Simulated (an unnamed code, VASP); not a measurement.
# PtSe2: VASP beside the unnamed code

Wanted: the spread between two codes on one cell, functional and k mesh. The cell is generated by rule, not measured, and may not be a known phase. The cell is taken from a series of runs on this material, whose earlier steps may have relaxed, scaled, displaced or heated it; both programs get it as it stands.

Main program and level: unnamed code; plane waves, with VASP 6.6.1 beside it; LDA.

The structure was built from a prototype and need not be the compound's stable phase.

## (1) The structure

The structure is orthorhombic, space group Pmn2_1 (No. 31). Conventional cell: a = 3.963 Å, b = 11.268 Å, c = 5.634 Å, α = 90.00°, β = 90.00°, γ = 90.00°. Pt has 6 Se at 2.33 to 2.66 Å nearest. Pt has 6 Se at 2.36 to 2.65 Å nearest. Se has 3 Pt at 2.58 to 2.66 Å nearest. Nearest to Se lie 3 Pt at 2.36 to 2.56 Å. Nearest to Se lie 3 Pt at 2.56 to 2.65 Å. Nearest to Se lie 3 Pt at 2.33 to 2.54 Å. Farther neighbours and most contacts between anions are not listed.

Coordinates:

```xyz
12
Lattice="0.0000 0.0000 3.9630 5.6340 0.0000 0.0000 0.0000 11.2681 0.0000" Properties=species:S:1:pos:R:3 pbc="T T T"
Pt    5.5081   11.1551    3.9630
Pt    0.1260    5.7470    3.9630
Pt    2.6911    2.9299    1.9815
Pt    2.9430    8.3381    1.9815
Se    2.0497    1.4139    3.9630
Se    1.4419    7.7117    3.9630
Se    4.1409    3.6483    3.9630
Se    3.6355    9.7622    3.9630
Se    4.8667    1.4031    1.9815
Se    4.2589    6.3733    1.9815
Se    0.8185    4.3229    1.9815
Se    1.3239   10.4368    1.9815
```

## (2) VASP: single point, LDA, pair 1

With cell and atoms fixed, the geometry can't cause a difference; cores, projectors, grids and the points listed under the comparison can.

Lines of VASP's logs that name or quote its potential files are left out.

File INCAR:

```
SYSTEM = PtSe2
PREC = Accurate
ENCUT = 500
EDIFF = 1E-06
NELM = 120
ISMEAR = 1
SIGMA = 0.2
LREAL = .FALSE.
ALGO = Normal
GGA = PW92
NBANDS = 56
LASPH = .TRUE.
LORBIT = 11
LWAVE = .FALSE.
LCHARG = .FALSE.
ISIF = 2
GGA_COMPAT = .FALSE.
KPAR = 2
```

File POSCAR:

```
PtSe2
1.0
    0.0000000000      0.0000000000      3.9630057640
    5.6340289577      0.0000000000      0.0000000000
    0.0000000000     11.2680579154      0.0000000000
Pt Se
4 8
Direct
    1.0000000000      0.9776425252      0.9899779323
    1.0000000000      0.0223574748      0.5100220677
    0.5000000000      0.4776425252      0.2600220677
    0.5000000000      0.5223574748      0.7399779323
    1.0000000000      0.3638122618      0.1254828281
    1.0000000000      0.2559305862      0.6843885959
    1.0000000000      0.7349841155      0.3237722098
    1.0000000000      0.6452730365      0.8663563663
    0.5000000000      0.8638122618      0.1245171719
    0.5000000000      0.7559305862      0.5656114041
    0.5000000000      0.1452730365      0.3836436337
    0.5000000000      0.2349841155      0.9262277902
```

File KPOINTS:

```
Automatic mesh
0
Gamma
10 6 4
0 0 0
```

The projector-augmented-wave data sets are Pt and Se (LDA family, release 64).

Launch:

```sh
mpirun -np 2 vasp_std
```

Numbers of over 12 decimals in the logs are rounded to 6 here.

Log:

```text
[banner, memory and clock lines left out]
running    2 mpi-ranks, on    1 nodes
 distrk:  each k-point on    1 cores,    2 groups
 distr:  one band on    1 cores,    1 groups

 POSCAR found type information on POSCAR PtSe
 POSCAR found :  2 types and      12 ions
|                                                                             |
|               ----> ADVICE to this user running VASP <----                  |
|                                                                             |
|     You enforced a specific xc type in the INCAR file but a different       |
|     [... a line on the potential file left out ...]
|     I HOPE YOU KNOW WHAT YOU ARE DOING!                                     |
|                                                                             |

 LDA part: xc-table for (Slater(with rela. corr.)+PW92), standard interpolation
 POSCAR, INCAR and KPOINTS ok, starting setup
 FFT: planning ... GRIDC
 FFT: planning ... GRID_SOFT
 FFT: planning ... GRID
 WAVECAR not read
 entering main loop
       N       E                     dE             d eps       ncg     rms          rms(c)
DAV:   1     0.500431899915E+03    0.50043E+03   -0.38891E+04  8064   0.136E+03
DAV:   2    -0.289568155291E+02   -0.52939E+03   -0.50990E+03  9376   0.260E+02
DAV:   3    -0.671115427861E+02   -0.38155E+02   -0.36765E+02  9600   0.661E+01
DAV:   4    -0.679571585996E+02   -0.84562E+00   -0.84086E+00  9368   0.105E+01
DAV:   5    -0.679754386657E+02   -0.18280E-01   -0.18270E-01  9704   0.144E+00    0.253E+01
DAV:   6    -0.658827702824E+02    0.20927E+01   -0.22300E+01  8896   0.262E+01    0.182E+01
DAV:   7    -0.647474436146E+02    0.11353E+01   -0.61290E+00  8704   0.146E+01    0.761E+00
DAV:   8    -0.646464077612E+02    0.10104E+00   -0.76078E-01  8920   0.361E+00    0.237E+00
DAV:   9    -0.645992188234E+02    0.47189E-01   -0.15873E-01  9096   0.268E+00    0.837E-01
DAV:  10    -0.645933777610E+02    0.58411E-02   -0.35874E-02  8816   0.108E+00    0.304E-01
DAV:  11    -0.645933138570E+02    0.63904E-04   -0.30647E-03  9208   0.228E-01    0.189E-01
DAV:  12    -0.645932465936E+02    0.67263E-04   -0.32359E-04  9424   0.669E-02    0.769E-02
DAV:  13    -0.645932310661E+02    0.15528E-04   -0.14712E-04  9176   0.449E-02    0.200E-02
DAV:  14    -0.645932320087E+02   -0.94265E-06   -0.23457E-05  8960   0.182E-02    0.135E-02
DAV:  15    -0.645932315001E+02    0.50859E-06   -0.12446E-06  5208   0.628E-03
   1 F= -.64593232E+02 E0= -.64594224E+02  d E =0.297826E-02
```

OUTCAR, selected parts (step 2):

```text
ion  position               nearest neighbor table
   1  0.000  0.978  0.990-   8 2.33  12 2.56  12 2.56   9 2.58   9 2.58   5 2.66
   2  0.000  0.022  0.510-   6 2.36  11 2.54  11 2.54  10 2.56  10 2.56   7 2.65
   3  0.500  0.478  0.260-  11 2.33   7 2.56   7 2.56   5 2.58   5 2.58   9 2.66
   4  0.500  0.522  0.740-  10 2.36   8 2.54   8 2.54   6 2.56   6 2.56  12 2.65
   5  0.000  0.364  0.125-   3 2.58   3 2.58   1 2.66
   6  0.000  0.256  0.684-   2 2.36   4 2.56   4 2.56
   7  0.000  0.735  0.324-   3 2.56   3 2.56   2 2.65
   8  0.000  0.645  0.866-   1 2.33   4 2.54   4 2.54
   9  0.500  0.864  0.125-   1 2.58   1 2.58   3 2.66
  10  0.500  0.756  0.566-   4 2.36   2 2.56   2 2.56
  11  0.500  0.145  0.384-   3 2.33   2 2.54   2 2.54
  12  0.500  0.235  0.926-   1 2.56   1 2.56   4 2.65

  LATTYP: Found a simple orthorhombic cell.
 ALAT       =     3.9630057640
 B/A-ratio  =     1.4216555042
 C/A-ratio  =     2.8433110085

 Subroutine GETGRP returns: Found  4 space group operations
 (whereof  2 operations were pure point group operations)

The static configuration has the point symmetry C_1h.
 The point group associated with its full space group is C_2v.

 Found     72 irreducible k-points:

   k-points           NKPTS =     72   k-points in BZ     NKDIM =     72   number of bands    NBANDS=     56

   dimension x,y,z NGX =    30 NGY =   42 NGZ =   84
   dimension x,y,z NGXF=    60 NGYF=   84 NGZF=  168

   ENCUT  =  500.0 eV  36.75 Ry    6.06 a.u.   7.23 10.27 20.54*2*pi/ulx,y,z

   NELECT =      88.0000    total number of electrons

 k-points in reciprocal lattice and weights: Automatic mesh
   0.00000000  0.00000000  0.00000000       0.004
   0.10000000  0.00000000  0.00000000       0.008
   0.20000000  0.00000000  0.00000000       0.008
   0.30000000  0.00000000  0.00000000       0.008
   0.40000000  0.00000000  0.00000000       0.008
   0.50000000  0.00000000  0.00000000       0.004
   0.00000000  0.16666667  0.00000000       0.008
   0.10000000  0.16666667  0.00000000       0.017
   0.20000000  0.16666667  0.00000000       0.017
[...]
0.40000000  0.50000000  0.50000000       0.008
   0.50000000  0.50000000  0.50000000       0.004

 average (electrostatic) potential at core
       1 -69.0223       2 -69.0687       3 -69.0223       4 -69.0687       5 -59.3460
       6 -59.3564       7 -59.3010       8 -59.4688       9 -59.3460      10 -59.3564
      11 -59.4688      12 -59.3010

 E-fermi :   5.6695

 k-point     1 :       0.0000    0.0000    0.0000
  band No.  band energies     occupation
    ...
     38       4.2500      2.00000
     39       4.3595      2.00000
     40       4.6959      2.00000
     41       5.4551      2.06219
     42       5.6816      0.89750
     43       5.7817      0.19664
     44       6.0195     -0.03287
     45       6.1371     -0.00463
     46       6.5284     -0.00000
     47       6.9336     -0.00000
    ...

 k-point     2 :       0.1000    0.0000    0.0000
  band No.  band energies     occupation
    ...
     39       4.5962      2.00000
     40       4.7059      2.00000
     41       5.1340      2.00101
     42       5.3523      2.04743
     43       5.6325      1.30767
     44       5.9333     -0.06851
     45       5.9876     -0.04701
     46       6.7937     -0.00000
     47       7.0067     -0.00000
     48       7.1025     -0.00000
    ...

 k-point     3 :       0.2000    0.0000    0.0000
  band No.  band energies     occupation
    ...
     40       4.7251      2.00000
     41       4.7773      2.00000
     42       4.8245      2.00000
     43       5.4417      2.06839
     44       5.7077      0.68297
     45       5.8344      0.00785
     46       6.5393     -0.00000
     47       6.6346     -0.00000
     48       6.8097     -0.00000
     49       6.9754     -0.00000
    ...

  Total       -1.1782393     -1.6319750     -9.1880480      0.0000000      0.0000000      0.0000000
  in kB       -7.5032814    -10.3927679    -58.5114675      0.0000000      0.0000000      0.0000000
  external PRESSURE =     -25.4691723 kB  Pullay stress =       0.0000000 kB

  energy-cutoff  :      500.00
  volume of cell :      251.59
      direct lattice vectors                 reciprocal lattice vectors
     0.000000000  0.000000000  3.963005764     0.000000000  0.000000000  0.252333723
     5.634028958  0.000000000  0.000000000     0.177492875  0.000000000  0.000000000
     0.000000000 11.268057915  0.000000000     0.000000000  0.088746438  0.000000000

 POSITION                                       TOTAL-FORCE (eV/Angst)
 -----------------------------------------------------------------------------------
      5.50807     11.15513      0.00000         1.463563      1.356170      0.000000
      0.12596      5.74696      0.00000        -0.878843     -0.764655      0.000000
      2.69105      2.92994      1.98150         1.463563     -1.356170      0.000000
      2.94298      8.33811      1.98150        -0.878843      0.764655      0.000000
      2.04973      1.41395      0.00000        -0.241270      0.441324      0.000000
      1.44192      7.71173      0.00000         0.409705      0.129770      0.000000
      4.14092      3.64828      0.00000        -0.484482      0.197844      0.000000
      3.63549      9.76215      0.00000        -0.268672     -0.695827      0.000000
      4.86674      1.40307      1.98150        -0.241270     -0.441324      0.000000
      4.25893      6.37334      1.98150         0.409705     -0.129770      0.000000
      0.81847      4.32292      1.98150        -0.268672      0.695827      0.000000
      1.32391     10.43679      1.98150        -0.484482     -0.197844      0.000000
 -----------------------------------------------------------------------------------
    total drift:                               -0.000262     -0.000000      0.000000

  FREE ENERGIE OF THE ION-ELECTRON SYSTEM (eV)
  ---------------------------------------------------
  free  energy   TOTEN  =       -64.5932315001 eV

  energy  without entropy=      -64.5962097630  energy(sigma->0) =      -64.59422425

 total charge
# of ion       s       p       d       tot
------------------------------------------
    1        0.661   0.619   8.069   9.348
    2        0.661   0.625   8.064   9.350
    3        0.661   0.619   8.069   9.348
    4        0.661   0.625   8.064   9.350
    5        1.517   2.141   0.063   3.721
    6        1.495   2.206   0.077   3.777
    7        1.510   2.174   0.064   3.747
    8        1.491   2.221   0.089   3.801
    9        1.517   2.141   0.063   3.721
   10        1.495   2.206   0.077   3.777
   11        1.491   2.221   0.089   3.801
   12        1.510   2.174   0.064   3.747
--------------------------------------------------
tot         14.669  19.971  32.849  67.489

[... 3 further parts left out ...]
```

The run ends at a pressure of -2.55 GPa, with forces up to 2.0 eV/Å.

## (3) the unnamed code: single point, LDA, pair 1

The unnamed code runs on its default PAW (the set named soft_2) files.

The same cell, functional (in two slightly different forms), mesh and smearing now go to the unnamed code, which takes its cutoff from its data sets.

File input.yaml:

```yaml
crystal:
  lattice:
    - [0.0, 0.0, 3.963005764]
    - [5.6340289577, 0.0, 0.0]
    - [0.0, 11.2680579154, 0.0]
  atoms:
    - { symbol: Pt, position: [0.0, -0.0223574748, -0.0100220677] }
    - { symbol: Pt, position: [0.0, 0.0223574748, 0.5100220677] }
    - { symbol: Pt, position: [0.5, 0.4776425252, 0.2600220677] }
    - { symbol: Pt, position: [0.5, 0.5223574748, 0.7399779323] }
    - { symbol: Se, position: [0.0, 0.3638122618, 0.1254828281] }
    - { symbol: Se, position: [0.0, 0.2559305862, 0.6843885959] }
    - { symbol: Se, position: [0.0, 0.7349841155, 0.3237722098] }
    - { symbol: Se, position: [0.0, 0.6452730365, 0.8663563663] }
    - { symbol: Se, position: [0.5, 0.8638122618, 0.1245171719] }
    - { symbol: Se, position: [0.5, 0.7559305862, 0.5656114041] }
    - { symbol: Se, position: [0.5, 0.1452730365, 0.3836436337] }
    - { symbol: Se, position: [0.5, 0.2349841155, 0.9262277902] }
kpoints:
  mp_grid: { grid: [10, 6, 4] }
hamiltonian:
  xc: lda
scf:
  occupations: { method: methfessel_paxton, width: 0.2 }
output:
  forces: true
  stress: true
  eigenvalues: true
```

Launch:

```sh
dft run input.yaml --threads 8 --pin off --max-ram 14336MiB --backend cpu --events-out ev --progress --plain --runs-dir out
```

Log:

```text
Engine: dft, aarch64-unknown-linux-gnu
Pseudopotentials: kind: paw
Pseudopotential: Pt, paw, valence charge 18, recommended cutoff 420 eV (normal), Pt.paw
Pseudopotential: Se, paw, valence charge 16, recommended cutoff 420 eV (normal), Se.paw
Functional definition: SPW92
  exchange = slater_x
  correlation = pw_c
Crystal: 12 atoms, lattice volume = 251.590 Å³
Basis set: ecut = 420 eV, 4919 PW (Γ)
Bands: 120, of which v1, the nominal top of the filled ones, is band 100 counted from 1 (99 counted from 0)
Symmetry: 4 space group operations
Space group: Pmn21 (ITA 31), of the structure as read, at distance tolerance 6.3e-5 Å
k-points: 72 of 240 (time reversal used)
Non-local potential: Pt, projectors of the file, l = 0: 3, l = 1: 2, l = 2: 2, l = 3: 1
Non-local potential: Se, projectors of the file, l = 0: 2, l = 1: 2, l = 2: 3, l = 3: 1
PAW form: soft (Blöchl's): semilocal exchange-correlation on the pseudo side does not see the compensation charge
PAW frozen core: Pt, regenerated for the run's functional, and the local potential with it (the file was generated under x = pbe(κ = 0.804, μ = 0.219515), c = pbe(β = 0.066725))
PAW frozen core: Se, regenerated for the run's functional, and the local potential with it (the file was generated under x = pbe(κ = 0.804, μ = 0.219515), c = pbe(β = 0.066725))
PAW one-centre angular grid: Pt, 590 points (default); XC on 64 Gauss nodes
PAW one-centre angular grid: Se, 590 points (default); XC on 64 Gauss nodes
Initial density: superposition of atomic densities (neutral atoms: chi_scale 0, normalization atom), corrected by the library's trained network
Initial wavefunctions: pseudopotential atomic-orbital guess
Functional: x = slater, c = lda
SCF iter   1: F=—  HF=-92047.355865 eV  |F-HF|=—  |Δ(HF+E_count)|=         —  Δρ=6.79e-3  dr2=8.80e-2  ethr=1.77e-3  ⟨swp⟩=5.4  Hψ=29315  notcnv=0  defer=22
preconditioner: auto → LDOS  [metal: Δε(μ)=0.021 eV  Ē_g=9.766 eV  σ=0.200 eV  W_gap=0.09  n_scr=78 (ndim 8)  ℏωp=22.0 eV  f_vac=0.064  D(μ)=4.57/eV (n_scr^D=22)  β→1.0]
SCF iter   2: F=—  HF=-92047.345520 eV  |F-HF|=—  |Δ(HF+E_count)|=   1.03e-2  S|Δr|=    0.00e0  Δρ=3.18e-3  dr2=3.86e-2  ethr=4.40e-5  ⟨swp⟩=2.1  Hψ=16767  notcnv=0  defer=26
SCF iter   3: F=—  HF=-92047.336897 eV  |F-HF|=—  |Δ(HF+E_count)|=   8.62e-3  S|Δr|=    0.00e0  Δρ=5.33e-4  dr2=9.09e-4  ethr=1.93e-5  ⟨swp⟩=3.0  Hψ=15175  notcnv=0  defer=26
SCF iter   4: F=—  HF=-92047.336646 eV  |F-HF|=—  |Δ(HF+E_count)|=   2.51e-4  S|Δr|=    0.00e0  Δρ=1.20e-4  dr2=7.83e-5  ethr=4.55e-7  ⟨swp⟩=2.0  Hψ=14716  notcnv=0  defer=26
SCF iter   5: F=—  HF=-92047.336520 eV  |F-HF|=—  |Δ(HF+E_count)|=   1.26e-4  S|Δr|=    0.00e0  Δρ=3.97e-5  dr2=5.95e-6  ethr=3.92e-8  ⟨swp⟩=2.0  Hψ=14656  notcnv=0  defer=26
SCF iter   6: F=—  HF=-92047.336519 eV  |F-HF|=—  |Δ(HF+E_count)|=   1.45e-6  S|Δr|=    0.00e0  Δρ=8.13e-6  dr2=1.44e-7  ethr=2.98e-9  ⟨swp⟩=2.0  Hψ=10585  notcnv=0  defer=26
SCF iter   7: F=-92047.336519 eV  HF=-92047.336519 eV  |F-HF|=6.14e-9  |Δ(HF+E_count)|=   8.27e-9  S|Δr|=    0.00e0  Δρ=2.34e-6  dr2=1.36e-8  ethr=5.00e-11  ⟨swp⟩=8.9  Hψ=35759  notcnv=0
SCF 1 converged in 7 iterations: F = -92047.336519 eV  dr2 = 1.36e-8
  greatest PAW one-centre occupation: 1.000 electrons in one spin orbital (limit 2), on the Se atom at site 10 (counted from 0), in its partial waves of l = 2
SCF converged after 7 iterations
Stability not checked: this state was not tested for a lower state beside it, because cold or Methfessel-Paxton smearing, or corrected tetrahedra, fill the levels in a way that the test cannot read (fill_not_monotonic; see scf.lower_state_search)
Free energy (F): -92047.336519 eV
Harris-Foulkes:  -92047.336519 eV  (|F-HF|=6.14e-9)
Internal energy: -92047.339520 eV  (E = F + TS)
E sigma→0 (E₀):  -92047.337269 eV
Entropy (-TS):   0.003001 eV (0.250 meV/atom)
Fermi energy:    11.929522 eV
Step filling:    the computed levels leave a gap of 0.0088 eV = 0.0 smearing widths at the electron count; against every level under it full and every level over it empty, smearing changes F+E_penalty+E_count by -1.246 meV and its σ→0 estimate by -1.996 meV
--- Per-component energies (eV) ---
  E_band       = -4037.351708
  E_kinetic    = 3500.449640
  E_local      = -27496.217130  (includes V_loc(G=0)·N_el)
  E_nonlocal   = -3874.209802
  E_hartree    = 12658.671362
  E_xc         = -1868.626621
  E_vxc        = -1996.700257  (∫ρ·V_xc dr)
  E_paw        = -51334.521300  (= ΣΔE_a)
  E_vpaw       = 511.983107  (= ΣTr[D̂ρ^β])
  E_aug_tail   = -0.004144  (compensation charges beyond the density's cutoff)
  E_ewald      = -23652.475901
  E_core_change = 19.594376  (= ΣΔE_core)
  E_smearing   = 0.003001  (= −TS)
  E_closure    = 0.000000  (closes the sum)
  Σ components = -92047.336519   (vs F -92047.336519, Δ=0.00e0)
--- Forces (eV/Å), atoms counted from 1 ---
  atom   1  Pt     1.45866319     1.35204984     0.00000000
  atom   2  Pt    -0.87559497    -0.75745572    -0.00000000
  atom   3  Pt     1.45866319    -1.35204984     0.00000000
  atom   4  Pt    -0.87559497     0.75745572    -0.00000000
  atom   5  Se    -0.24292719     0.45273221     0.00000000
  atom   6  Se     0.40897006     0.11339816    -0.00000000
  atom   7  Se    -0.49421394     0.19632386     0.00000000
  atom   8  Se    -0.25488955    -0.69081467     0.00000000
  atom   9  Se    -0.24292719    -0.45273221     0.00000000
  atom  10  Se     0.40897006    -0.11339816    -0.00000000
  atom  11  Se    -0.25488955     0.69081467     0.00000000
  atom  12  Se    -0.49421394    -0.19632386     0.00000000
  max |Σ_I F_I| component: 1.52e-5 eV/Å
--- Stress (GPa, compression-positive) ---
       -0.979199       0.000000       0.000000
        0.000000      -1.274941       0.000000
        0.000000       0.000000      -6.118419
  P = ⅓ Tr σ = -2.7909 GPa (-27.909 kbar)
--- Band table (eV; the first three rows and the last of 72) ---
  k-point 0: bands = [... 96 lower, 11.7199, 11.9413, 12.0351, 12.2733, 12.3967, 12.7925, 13.2010, 13.7217, ... 16 higher]
  k-point 1: bands = [... 96 lower, 11.5487, 11.8436, 11.8865, 12.1543, 12.4083, 12.7612, 13.3279, 13.5696, ... 16 higher]
  k-point 2: bands = [... 96 lower, 11.4046, 11.5857, 11.7784, 12.0824, 12.4527, 12.7239, 13.3625, 13.4887, ... 16 higher]
  k-point 71: bands = [... 96 lower, 11.1539, 11.1539, 11.4915, 11.4915, 12.0984, 12.0984, 12.7143, 12.7143, ... 16 higher]
```

Wall time 47 s (8 threads of Arm Neoverse N1, shared host); peak memory 2.2 GiB.

The run ends at a pressure of -2.79 GPa, with forces up to 2.0 eV/Å.

## (4) Side by side

Known differences besides the potentials themselves: the data sets hold 200 valence electrons in the unnamed code (on its default PAW (the set named soft_2) files) and 88 in VASP; the cutoff is 420 eV in the unnamed code and 500 eV in VASP; VASP's log shows a relativistic correction to its local exchange, the unnamed code's none. Total energies have different zeros and are not compared.

The two programs side by side:

```csv
quantity,unnamed code,VASP,difference
pressure (GPa),-2.79,-2.55,-0.24
```

Forces on 9 of the 12 atoms, those with the largest forces and the largest differences (eV/Å; atoms numbered as in POSCAR):

```csv
atom,"unnamed code x, y, z","VASP x, y, z"
Pt1,"1.459, 1.352, 0.000","1.464, 1.356, 0.000"
Pt2,"-0.876, -0.757, 0.000","-0.879, -0.765, 0.000"
Pt3,"1.459, -1.352, 0.000","1.464, -1.356, 0.000"
Pt4,"-0.876, 0.757, 0.000","-0.879, 0.765, 0.000"
Se6,"0.409, 0.113, 0.000","0.410, 0.130, 0.000"
Se8,"-0.255, -0.691, 0.000","-0.269, -0.696, 0.000"
Se10,"0.409, -0.113, 0.000","0.410, -0.130, 0.000"
Se11,"-0.255, 0.691, 0.000","-0.269, 0.696, 0.000"
Se12,"-0.494, -0.196, 0.000","-0.484, -0.198, 0.000"
```

The forces differ by 6.7 meV/Å r.m.s., which is 1.1 % of the r.m.s. force of 0.606 eV/Å (both taken over all components).

(Part 1 of 2 ends here.)

[Lines on the potential files, build, host, timing and source positions are cut from VASP's logs without a mark.]

[Logs are printed without paths, hosts, clocks, repeated set-up lines and the standing remarks that a program may print on its own settings, such as how far it seeks lower states.]

[Hosts, paths, dates, database ids (printed as entryN), source tags and the programs' standing remarks are cut or masked in the printed files.]

[VASP runs that did not converge can be left out without a line of their own.]
